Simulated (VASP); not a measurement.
```xyz
2
Lattice="0.0000 2.2605 2.2605 2.2605 0.0000 2.2605 2.2605 2.2605 0.0000" Properties=species:S:1:pos:R:3 pbc="T T T"
B      0.0000     0.0000     0.0000
P      1.1303     1.1303     1.1303
```

Computed with PBEsol GGA, VASP's PBE PAW potentials (set 64) (plane waves; VASP). Numerical set-up: 600 eV cut-off, 10×10×10 Γ-centred mesh, Gaussian smearing of 0.050 eV, potentials B P.

Stress in GPa, positive for a compressed cell; the cube axes lie along x, y and z, and the ions stay on their sites.

```csv
strain,σxx,σyy,σzz
none,0.00,0.00,0.00
εyy = +1.0 %,-0.77,-3.42,-0.77
"εxx = -1.0 %, εyy = -1.0 %, εzz = -1.0 %",5.40,5.40,5.40
"εxx = -2.0 %, εyy = -2.0 %",9.26,9.26,3.58
"εyy = -1.0 %, εzz = -1.0 %",1.70,4.45,4.45
```

Fit C11 and C12 to these rows, and predict the stress for εxx = +3.0 %, εyy = +3.0 %, εzz = +3.0 %.

Least squares on Δσ_i = −C11 ε_i − C12 (ε_j + ε_k) over all components shown gives C11 = 368 GPa and C12 = 88 GPa, and so σxx, σyy, σzz = -16.32, -16.32, -16.32 GPa. The run gave -12.67, -12.67, -12.67 GPa; the difference holds the non-linear terms and numerical noise.

Left out are shears, moved atoms, failed runs and, from the fit, strains over 2.5 %.

The compound is BP in the zinc blende structure.
